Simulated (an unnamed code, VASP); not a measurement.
# Cross-check of HfTe2 between VASP and the unnamed code, part 2 of 2

One calculation is typed for both programs; each brings its own data sets. How far apart do they land? The cell is generated by rule, not measured, and may not be a known phase. The cell is taken from a series of runs on this material, whose earlier steps may have relaxed, scaled, displaced or heated it; both programs get it as it stands.

VASP 6.6.1 and the unnamed code.

So far: Set-up; VASP: relaxation of cell and atoms, PBEsol, pair 1; the unnamed code: relaxation of cell and atoms, PBEsol, pair 1; Side by side.

## 5. VASP: relaxation of cell and atoms, PBEsol, pair 2

Level of this step: PBEsol; plane waves and PAW (Hf_pv, Te); invented cell (VASP).

The relaxed volume is the usual yardstick between codes: in a stiff, nearly cubic crystal its relative difference is about their pressure difference at one cell divided by the bulk modulus. This pair takes another cell of the material, with 6 atoms against 3 for the pair before.

File INCAR:

```
SYSTEM = HfTe2
PREC = Accurate
ENCUT = 500
EDIFF = 1E-07
NELM = 120
ISMEAR = 1
SIGMA = 0.2
LREAL = .FALSE.
ALGO = Normal
GGA = PS
NBANDS = 28
LASPH = .TRUE.
LORBIT = 11
LWAVE = .FALSE.
LCHARG = .FALSE.
ISIF = 3
IBRION = 2
NSW = 80
EDIFFG = -0.005
GGA_COMPAT = .FALSE.
NELMIN = 4
KPAR = 2
```

File POSCAR:

```
HfTe2
1.0
    4.9090730000      0.0000000000      0.0000000000
    0.0000000000      4.9090730000      0.0000000000
    0.0000000000      0.0000000000      7.1995070000
Hf Te
2 4
Direct
    0.5000001019      0.5000000000      0.5000000000
    0.0000001019      0.0000000000      0.0000000000
    0.0000001019      0.5000000000      0.7067917984
    0.5000001019      0.0000000000      0.2932082016
    0.0000001019      0.5000000000      0.2067917984
    0.5000001019      0.0000000000      0.7932082016
```

File KPOINTS:

```
Automatic mesh
0
Gamma
8 8 6
0 0 0
```

Potentials, in the order of the species: Hf_pv and Te (PBE family, release 64).

Launch:

```
$ mpirun -np 2 vasp_std
```

Numbers of over 12 decimals in the logs are rounded to 6 here.

Log:

```text
[banner, memory and clock lines left out]
running    2 mpi-ranks, on    1 nodes
[...]
[... a notice as in an earlier step ...]

 LDA part: xc-table for (Slater+PW92), standard interpolation
 POSCAR, INCAR and KPOINTS ok, starting setup
[...]
entering main loop
       N       E                     dE             d eps       ncg     rms          rms(c)
DAV:   1     0.201952016084E+03    0.20195E+03   -0.19615E+04  3664   0.130E+03
DAV:   2    -0.234109598291E+02   -0.22536E+03   -0.21970E+03  4096   0.265E+02
DAV:   3    -0.397093251567E+02   -0.16298E+02   -0.15886E+02  4204   0.550E+01
DAV:   4    -0.401869625462E+02   -0.47764E+00   -0.47572E+00  4640   0.103E+01
[...]
DAV:  12    -0.379827243669E+02    0.14269E-05   -0.17547E-05  3972   0.171E-02    0.152E-02
DAV:  13    -0.379827254879E+02   -0.11211E-05   -0.18389E-06  3964   0.604E-03    0.117E-02
DAV:  14    -0.379827255452E+02   -0.57313E-07   -0.27267E-07  3224   0.216E-03
   1 F= -.37982726E+02 E0= -.37984967E+02  d E =-.379827E+02
[...]
DAV:   7    -0.379827679122E+02   -0.11007E-06   -0.53184E-07  3736   0.214E-03    0.365E-03
DAV:   8    -0.379827678773E+02    0.34893E-07   -0.42956E-08  2040   0.886E-04
   2 F= -.37982768E+02 E0= -.37985030E+02  d E =-.423320E-04
 trial-energy change:   -0.000042  1 .order   -0.000027   -0.000665    0.000610
 step:   0.5390(harm=  0.5215)  dis= 0.00009  next Energy=   -37.982907 (dE=-0.182E-03)
[...]
N       E                     dE             d eps       ncg     rms          rms(c)
DAV:   1    -0.379833515920E+02   -0.58368E-03   -0.11508E-02  3496   0.565E-01    0.320E-01
DAV:   2    -0.379830532166E+02    0.29838E-03   -0.74232E-04  3532   0.134E-01    0.721E-02
DAV:   3    -0.379829461698E+02    0.10705E-03   -0.12577E-04  3692   0.564E-02    0.287E-02
DAV:   4    -0.379829112503E+02    0.34919E-04   -0.60702E-05  4032   0.376E-02    0.196E-02
DAV:   5    -0.379829086297E+02    0.26206E-05   -0.52808E-06  4132   0.103E-02    0.185E-02
DAV:   6    -0.379829083035E+02    0.32614E-06   -0.29900E-07  3528   0.249E-03    0.693E-03
DAV:   7    -0.379829082339E+02    0.69642E-07   -0.94420E-08  1996   0.115E-03
   3 F= -.37982908E+02 E0= -.37985161E+02  d E =-.182689E-03
[...]
reached required accuracy - stopping structural energy minimisation
```

Parts of OUTCAR (step 5):

```text
  Total        0.0044904      0.0044904      0.0028811      0.0000000      0.0000000      0.0000000
  in kB        0.0415553      0.0415553      0.0266626      0.0000000      0.0000000      0.0000000
  external PRESSURE =       0.0365910 kB  Pullay stress =       0.0000000 kB

 POSITION                                       TOTAL-FORCE (eV/Angst)
 -----------------------------------------------------------------------------------
      2.45272      2.45272      3.59733        -0.000000      0.000000      0.000000
      0.00000      0.00000      0.00000        -0.000000      0.000000      0.000000
      0.00000      2.45272      5.08505        -0.000000      0.000000      0.001835
      2.45272      0.00000      2.10962         0.000000      0.000000     -0.001835
      0.00000      2.45272      1.48771         0.000000      0.000000      0.001835
      2.45272      0.00000      5.70695        -0.000000      0.000000     -0.001835
 -----------------------------------------------------------------------------------
    total drift:                               -0.000589      0.000000      0.000000

  FREE ENERGIE OF THE ION-ELECTRON SYSTEM (eV)
  ---------------------------------------------------
  free  energy   TOTEN  =       -37.9829082339 eV

  energy  without entropy=      -37.9896666648  energy(sigma->0) =      -37.98516104

[... 1 part as in an earlier step ...]

[... 3 further parts left out ...]
[key lines of the parts left out:]
E-fermi :   6.0851
```

## 6. The unnamed code: relaxation of cell and atoms, PBEsol, pair 2

The same cell, functional, mesh and smearing now go to the unnamed code, which takes its cutoff from its data sets.

The cell is taken from a series of runs on this material, whose earlier steps may have relaxed, scaled, displaced or heated it; both programs get it as it stands.

File input.yaml:

```yaml
crystal:
  lattice:
    - [4.9090731422, 0.0, 0.0]
    - [0.0, 4.9090731422, 0.0]
    - [0.0, 0.0, 7.1995072416]
  atoms:
    - { symbol: Hf, position: [0.5, 0.5, 0.5] }
    - { symbol: Hf, position: [0.0, 0.0, 0.0] }
    - { symbol: Te, position: [0.0, 0.5, 0.7067918075] }
    - { symbol: Te, position: [0.5, 0.0, 0.2932081925] }
    - { symbol: Te, position: [0.0, 0.5, 0.2067918075] }
    - { symbol: Te, position: [0.5, 0.0, 0.7932081925] }
kpoints:
  mp_grid: { grid: [8, 8, 6] }
hamiltonian:
  xc: pbesol
  pseudopotentials: { kind: paw, paw: { folder: soft_1 }, xc_functional: pbe }
scf:
  occupations: { method: methfessel_paxton, width: 0.2 }
output:
  forces: true
  stress: true
  eigenvalues: true
relax:
  adjacent_minimum: "off"
  f_tol: 0.001
  max_steps: 60
  cell: { stress_tol: 0.01 }
```

Launch:

```
$ dft run input.yaml --threads 4 --pin off --max-ram 10240MiB --backend cpu --events-out ev --progress --plain --runs-dir out
```

Log:

```text
[...]
Crystal: 6 atoms, lattice volume = 173.501 Å³
Basis set: ecut = 420 eV, 3421 PW (Γ), exchange–correlation on 72×72×100 points (8 copies of the dense FFT grid, shifted against one another)
Bands: 70, of which v1, the nominal top of the filled ones, is band 58 counted from 1 (57 counted from 0)
Symmetry: 16 space group operations
[...]
k-points: 60 of 384
[...]
cell:  # Å, volume = 173.5009 Å³
    - [4.9090731422, 0.0, 0.0]
    - [0.0, 4.9090731422, 0.0]
    - [0.0, 0.0, 7.1995072416]
  atoms:
    - { symbol: Hf, position: [0.5, 0.5, 0.500000] }
    - { symbol: Hf, position: [0.0, 0.0, 0.0] }
    - { symbol: Te, position: [0.0, 0.5, 0.706792] }
    - { symbol: Te, position: [0.5, 0.0, 0.293208] }
    - { symbol: Te, position: [0.0, 0.5, 0.206792] }
    - { symbol: Te, position: [0.5, 0.0, 0.793208] }
[key lines of the parts left out:]
SCF converged after 8 iterations
Free energy (F): -58806.873377 eV
Fermi energy:    11.659609 eV
P = ⅓ Tr σ = -0.0007 GPa (-0.007 kbar)
```

Run time: 36 s. Hardware: 4 threads of Arm Neoverse V1, shared host; peak memory 0.9 GiB.

## 7. Differences

What differs besides the data sets and the points named for the pairs above, as far as they apply: the data sets hold 116 valence electrons in the unnamed code (on its PAW soft_1 files) and 44 in VASP. Total energies have different zeros and are not compared.

Compared:

| quantity | unnamed code | VASP | difference |
| --- | --- | --- | --- |
| volume (Å³) | 173.50 | 173.13 | +0.22 % |
| edge a after relaxation, in the typed setting (Å) | 4.909 | 4.905 | +0.08 % |
| edge c after relaxation, in the typed setting (Å) | 7.199 | 7.195 | +0.07 % |

## 8. The unnamed code: relaxation of cell and atoms, PBEsol, pair 3

The relaxed volume is the usual yardstick between codes: in a stiff, nearly cubic crystal its relative difference is about their pressure difference at one cell divided by the bulk modulus.

The cell is taken from a series of runs on this material, whose earlier steps may have relaxed, scaled, displaced or heated it; both programs get it as it stands.

input.yaml, the sections that differ from step 6:

```yaml
crystal:
  lattice:
    - [7.0916131312, 0.0, 0.0]
    - [0.0, 3.5138874324, 3.5139858157]
    - [0.0, -3.5138874324, 3.5139858157]
  atoms:
    - { symbol: Hf, position: [0.5, 0.5430552684, 0.5430552684] }
    - { symbol: Hf, position: [0.0, 0.0430552684, 0.0430552684] }
    - { symbol: Te, position: [0.6796327357, 0.0340793902, 0.4152454447] }
    - { symbol: Te, position: [0.3203672643, 0.4152454447, 0.0340793902] }
    - { symbol: Te, position: [0.1796327357, 0.9152454447, 0.5340793902] }
    - { symbol: Te, position: [0.8203672643, 0.5340793902, 0.9152454447] }
kpoints:
  mp_grid: { grid: [6, 8, 8] }
# hamiltonian, scf, output, relax: as in step 6
```

Log:

```text
[...]
Crystal: 6 atoms, lattice volume = 175.131 Å³
Basis set: ecut = 420 eV, 3435 PW (Γ), exchange–correlation on 96×72×72 points (8 copies of the dense FFT grid, shifted against one another)
Bands: 70, of which v1, the nominal top of the filled ones, is band 58 counted from 1 (57 counted from 0)
Symmetry: 4 space group operations
[...]
k-points: 84 of 384 (time reversal used)
[...]
cell:  # Å, volume = 175.1598 Å³
    - [7.092030, 0.0, 0.0]
    - [0.0, 3.514177, 3.514068]
    - [0.0, -3.514177, 3.514068]
  atoms:
    - { symbol: Hf, position: [0.5, 0.543068, 0.543068] }
    - { symbol: Hf, position: [0.0, 0.043068, 0.043068] }
    - { symbol: Te, position: [0.679611, 0.034083, 0.415229] }
    - { symbol: Te, position: [0.320389, 0.415229, 0.034083] }
    - { symbol: Te, position: [0.179611, 0.915229, 0.534083] }
    - { symbol: Te, position: [0.820389, 0.534083, 0.915229] }
[key lines of the parts left out:]
SCF converged after 6 iterations
Free energy (F): -58806.964601 eV
Fermi energy:    11.591089 eV
P = ⅓ Tr σ = 0.0011 GPa (0.011 kbar)
```

It took 2.5 min on 4 threads of Arm Neoverse V1, shared host; peak memory 1.1 GiB.

## 9. VASP: relaxation of cell and atoms, PBEsol, pair 3

The same cell, functional, mesh and smearing now go to VASP, with its own data sets.

INCAR is that of step 5.

File POSCAR:

```
HfTe2
1.0
    7.0916130000      0.0000000000      0.0000000000
    0.0000000000      3.5138870000      3.5139860000
    0.0000000000     -3.5138870000      3.5139860000
Hf Te
2 4
Direct
    0.5000000705      0.5430552370      0.5430552370
    0.0000000705      0.0430552370      0.0430552370
    0.6796327929      0.0340792855      0.4152454983
    0.3203673480      0.4152454983      0.0340792855
    0.1796327929      0.9152454983      0.5340792855
    0.8203673480      0.5340792855      0.9152454983
```

File KPOINTS:

```
Automatic mesh
0
Gamma
6 8 8
0 0 0
```

Launch:

```
$ mpirun -np 2 vasp_std
```

Log:

```text
[... set-up lines as in an earlier step ...]
 entering main loop
       N       E                     dE             d eps       ncg     rms          rms(c)
DAV:   1     0.205128580506E+03    0.20513E+03   -0.19352E+04  4952   0.131E+03
DAV:   2    -0.233860336429E+02   -0.22851E+03   -0.22229E+03  5752   0.268E+02
DAV:   3    -0.397870573630E+02   -0.16401E+02   -0.16066E+02  5812   0.557E+01
DAV:   4    -0.402761802772E+02   -0.48912E+00   -0.48714E+00  6628   0.104E+01
[...]
DAV:  13    -0.380773577788E+02    0.20522E-05   -0.14080E-05  5468   0.145E-02    0.526E-03
DAV:  14    -0.380773579051E+02   -0.12631E-06   -0.91504E-07  5700   0.415E-03    0.506E-03
DAV:  15    -0.380773579538E+02   -0.48693E-07   -0.15406E-07  3748   0.166E-03
   1 F= -.38077358E+02 E0= -.38080001E+02  d E =-.380774E+02
[...]
N       E                     dE             d eps       ncg     rms          rms(c)
DAV:   1    -0.380789271010E+02   -0.15692E-02   -0.41000E-02  4772   0.107E+00    0.632E-01
[...]
DAV:   6    -0.380773914720E+02   -0.30837E-06   -0.16960E-06  6472   0.523E-03    0.482E-03
DAV:   7    -0.380773915042E+02   -0.32189E-07   -0.97353E-08  3112   0.131E-03
   2 F= -.38077392E+02 E0= -.38080014E+02  d E =-.335504E-04
 trial-energy change:   -0.000034  1 .order   -0.000027   -0.000498    0.000443
 step:   0.5388(harm=  0.5292)  dis= 0.00008  next Energy=   -38.077493 (dE=-0.135E-03)
[...]
N       E                     dE             d eps       ncg     rms          rms(c)
DAV:   1    -0.380778252118E+02   -0.43374E-03   -0.87141E-03  4752   0.494E-01    0.292E-01
DAV:   2    -0.380776018450E+02    0.22337E-03   -0.56271E-04  4788   0.117E-01    0.623E-02
DAV:   3    -0.380775217875E+02    0.80058E-04   -0.96203E-05  5008   0.492E-02    0.250E-02
DAV:   4    -0.380774961649E+02    0.25623E-04   -0.42908E-05  5736   0.314E-02    0.155E-02
DAV:   5    -0.380774942285E+02    0.19364E-05   -0.37120E-06  6060   0.906E-03    0.173E-02
DAV:   6    -0.380774936893E+02    0.53917E-06   -0.35096E-07  5092   0.241E-03    0.227E-03
DAV:   7    -0.380774936812E+02    0.80631E-08   -0.29896E-08  2688   0.753E-04
   3 F= -.38077494E+02 E0= -.38080126E+02  d E =-.135727E-03
[...]
reached required accuracy - stopping structural energy minimisation
```

Parts of OUTCAR (step 9):

```text
  Total       -0.0142930      0.0111743      0.0157507      0.0000000      0.0000000      0.0000000
  in kB       -0.1310021      0.1024174      0.1443625      0.0000000      0.0000000      0.0000000
  external PRESSURE =       0.0385926 kB  Pullay stress =       0.0000000 kB

 POSITION                                       TOTAL-FORCE (eV/Angst)
 -----------------------------------------------------------------------------------
      3.54343      0.00000      3.81459         0.000000      0.000000      0.000243
      0.00000      0.00000      0.30250         0.000000      0.000000      0.000243
      4.81643     -1.33852      1.57803        -0.001102      0.001726     -0.000122
      2.27044      1.33852      1.57803         0.001102     -0.001726     -0.000122
      1.27299      1.33852      5.09012        -0.001102     -0.001726     -0.000122
      5.81387     -1.33852      5.09012         0.001102      0.001726     -0.000122
 -----------------------------------------------------------------------------------
    total drift:                               -0.000361      0.000029      0.001471

  FREE ENERGIE OF THE ION-ELECTRON SYSTEM (eV)
  ---------------------------------------------------
  free  energy   TOTEN  =       -38.0774936812 eV

  energy  without entropy=      -38.0853903867  energy(sigma->0) =      -38.08012592

[... 1 part as in an earlier step ...]

[... 3 further parts left out ...]
[key lines of the parts left out:]
E-fermi :   6.0680
```

## 10. Comparison

What differs besides the data sets and the points named for the pairs above, as far as they apply: the data sets hold 116 valence electrons in the unnamed code (on its PAW soft_1 files) and 44 in VASP. Total energies have different zeros and are not compared.

Both answers:

| quantity | unnamed code | VASP | difference |
| --- | --- | --- | --- |
| volume (Å³) | 175.16 | 174.81 | +0.20 % |
| edge a after relaxation, in the typed setting (Å) | 7.092 | 7.087 | +0.07 % |
| edge b after relaxation, in the typed setting (Å) | 4.970 | 4.966 | +0.06 % |

## 11. Summary of results

| Item | Value |
| --- | --- |
| difference in volume (relaxation of cell and atoms, PBEsol, pair 1) | 0.21 % |
| difference in volume (relaxation of cell and atoms, PBEsol, pair 2) | 0.22 % |
| difference in volume (relaxation of cell and atoms, PBEsol, pair 3) | 0.20 % |

In words: The difference in volume is 0.22 % (relaxation of cell and atoms, PBEsol, pair 2), within the 1.2 % picked in this series as the mark of a large difference, as far as the stopping tolerances let one tell. The data sets hold unlike numbers of valence electrons (58 in the unnamed code and 22 in VASP and 116 in the unnamed code and 44 in VASP), so part of the differences may come from the potentials. 1 further pair of this series is not shown here. Such differences can come from data sets, numerical settings and the points named under the comparisons, not from the functional's error against experiment.

[Lines on the potential files, build, host, timing and source positions are cut from VASP's logs without a mark.]

[Logs are printed without paths, hosts, clocks, repeated set-up lines and the standing remarks that a program may print on its own settings, such as how far it seeks lower states.]

[Hosts, paths, dates, database ids (printed as entryN), source tags and the programs' standing remarks are cut or masked in the printed files.]

[VASP runs that did not converge can be left out without a line of their own.]
